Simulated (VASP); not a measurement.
```yaml
crystal:
  lattice:
    - [4.58792, 0.00000, 0.00000]
    - [0.00000, 4.53787, 0.00000]
    - [0.00000, 0.00000, 4.53051]
  atoms:
    - { symbol: Cs, position: [0.00000, 0.00000, 0.00000] }
    - { symbol: I, position: [0.51550, 0.50000, 0.50000] }
```

The base run (VASP): PBE GGA, plane waves, VASP's PBE PAW potentials (set 64). Settings: 400 eV cut-off, 5×5×5 Γ-centred mesh, Gaussian smearing of 0.050 eV, potentials Cs_sv I.

The base run took about 9 core-seconds. Costs are core time on shared hosts, one run each; read them as rough ratios.

Pressures at a finite cut-off, here 400 eV, hold a Pulay part, which wasn't tested here.

```
setting                                        cost over the base run  electronic steps  pressure (GPa)
---------------------------------------------  ----------------------  ----------------  --------------
IVDW = 12                                        within a factor of 2                12            0.13
GGA = PS                                         within a factor of 2                12           -0.29
IVDW = 11                                        within a factor of 2                12            0.85
base run                                                    reference                12            0.94
IVDW = 13                                        within a factor of 2                12            0.25
GGA = RE                                         within a factor of 2                13            1.94
GGA removed, LMIXTAU = .TRUE., METAGGA = SCAN                     [?]               [?]             [?]
```

Problem. Some entries are withheld; supply them.

Solution. 
- GGA removed, LMIXTAU = .TRUE., METAGGA = SCAN, cost over the base run: about 7 times
- GGA removed, LMIXTAU = .TRUE., METAGGA = SCAN, electronic steps: 22
- GGA removed, LMIXTAU = .TRUE., METAGGA = SCAN, pressure (GPa): 0.39

Left out are runs that failed, have no time on record or changed the cell.

The compound is CsI in the CsCl type structure. The cell was not relaxed at this level, it is distorted from the ideal structure.
